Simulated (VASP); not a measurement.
The input files of a VASP run:

**KPOINTS**
```
Automatic mesh
0
Gamma
5 5 5
0 0 0
```

### INCAR
```
SYSTEM = TlCl
PREC = Accurate
ENCUT = 400
EDIFF = 1E-6
NELM = 100
ALGO = Normal
LREAL = .FALSE.
LASPH = .TRUE.
ISMEAR = 0
SIGMA = 0.05
GGA = PE
LMAXMIX = 4
LWAVE = .FALSE.
LCHARG = .FALSE.
ISIF = 2
```

### POSCAR
```
TlCl
1
    3.9168000000     0.0000000000     0.0000000000
    0.0000000000     3.9168000000     0.0000000000
    0.0000000000     0.0000000000     3.9168000000
Tl Cl
1 1
Direct
  0.0000000000   0.0000000000   0.0000000000
  0.5000000000   0.5000000000   0.5000000000
```

POTCAR, in this order: Tl_d Cl (PBE.64 set). Program: vasp_gam.

**Question.** What happens when VASP runs on this input?

**Answer.** There is a fault: the Γ-only program was given a k-mesh. VASP stops with an error: You are using the Gamma-point-only version with more than one k-point or some other non-Gamma k-point. ----> I REFUSE TO CONTINUE WITH THIS SICK JOB ... BYE!!! <----…

### standard output
```
 POSCAR found type information on POSCAR TlCl
 POSCAR found :  2 types and       2 ions
 Reading from existing POTCAR
 Reading from existing POTCAR
 LDA part: xc-table for (Slater+PW92), standard interpolation

 -----------------------------------------------------------------------------
|                                                                             |
|     EEEEEEE  RRRRRR   RRRRRR   OOOOOOO  RRRRRR      ###     ###     ###     |
|     E        R     R  R     R  O     O  R     R     ###     ###     ###     |
|     E        R     R  R     R  O     O  R     R     ###     ###     ###     |
|     EEEEE    RRRRRR   RRRRRR   O     O  RRRRRR       #       #       #      |
|     E        R   R    R   R    O     O  R   R                               |
|     E        R    R   R    R   O     O  R    R      ###     ###     ###     |
|     EEEEEEE  R     R  R     R  OOOOOOO  R     R     ###     ###     ###     |
|                                                                             |
|     You are using the Gamma-point-only version with more than one           |
|     k-point or some other non-Gamma k-point.                                |
|                                                                             |
|       ---->  I REFUSE TO CONTINUE WITH THIS SICK JOB ... BYE!!! <----       |
|                                                                             |
 -----------------------------------------------------------------------------
```

To mend it, run vasp_std.

The mended run (PBE GGA, plane waves, VASP's PBE PAW potentials (set 64)) converges, and its OSZICAR ends with
```
   1 F= -.60154299E+01 E0= -.60154299E+01  d E =-.104715E-14
```

The compound is TlCl in the CsCl type structure. The cell was not relaxed at this level.
